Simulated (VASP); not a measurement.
OSZICAR of a VASP run on ZnO:

### OSZICAR
```
       N       E                     dE             d eps       ncg     rms          rms(c)
DAV:   1    -0.103819250282E+03   -0.10382E+03   -0.15391E-06  1721   0.308E-02    0.214E-03
DAV:   2    -0.103819250226E+03    0.56425E-07   -0.54975E-07  1668   0.172E-02    0.556E-04
DAV:   3    -0.103819250231E+03   -0.52460E-08   -0.14515E-07  1538   0.182E-03    0.367E-04
DAV:   4    -0.103819250230E+03    0.14261E-08   -0.37780E-08  1468   0.103E-03
   1 F= -.10381925E+03 E0= -.10381925E+03  d E =-.704262E-13
```

### Question
Which electronic solver shows in the log?

### Answer
It is blocked Davidson (ALGO = Normal, or the opening steps of other solvers). The INCAR had ALGO = Normal.

### Question
Can the final energy be trusted as converged?

### Answer
Yes, for this fixed geometry: the electronic loop converged. It stopped with EDIFF = 1E-6, NELM = 100 (PBE GGA, plane waves, VASP's PBE PAW potentials (set 64)). This was a static run with the atoms held fixed. Forces of up to 0.21 eV/Å remain, so the energy isn't that of a fully relaxed slab.

The cell is a thin slab with vacuum, built from ZnO (wurtzite): (110) face.
